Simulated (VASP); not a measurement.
MgS (rock salt) relaxed at rising pressure, in one space group throughout; other phases were not tried. The pressures are those reached. All values below come from PBE GGA, VASP's PBE PAW potentials (set 64) (plane waves; VASP).

| P (GPa) | V (Å³/atom) | k-mesh |
|---|---|---|
| -0.02 | 17.813 | 9×9×9 |
| 5.01 | 16.783 | 9×9×9 |
| 10.00 | 15.996 | 9×9×9 |
| 19.87 | 14.833 | 9×9×9 |
| 29.80 | 13.972 | 9×9×9 |

The run at 44.95 GPa, asked for below, used a 10×10×10 mesh.

Q: Fit an equation of state and predict the volume at 44.95 GPa.

A: Least squares on the third-order Birch-Murnaghan form, P = (3B0/2)(y⁷ − y⁵)[1 + (3/4)(B′ − 4)(y² − 1)] with y = (V0/V)^(1/3), gives V0 = 17.808 Å³/atom, B0 = 75 GPa and B′ = 4.1, and so 12.992 Å³/atom. The run gave 12.991 Å³/atom, -0.0 % from the fit.

Pressures at which the relaxation failed are left out.

The compound is MgS in the rock salt structure.
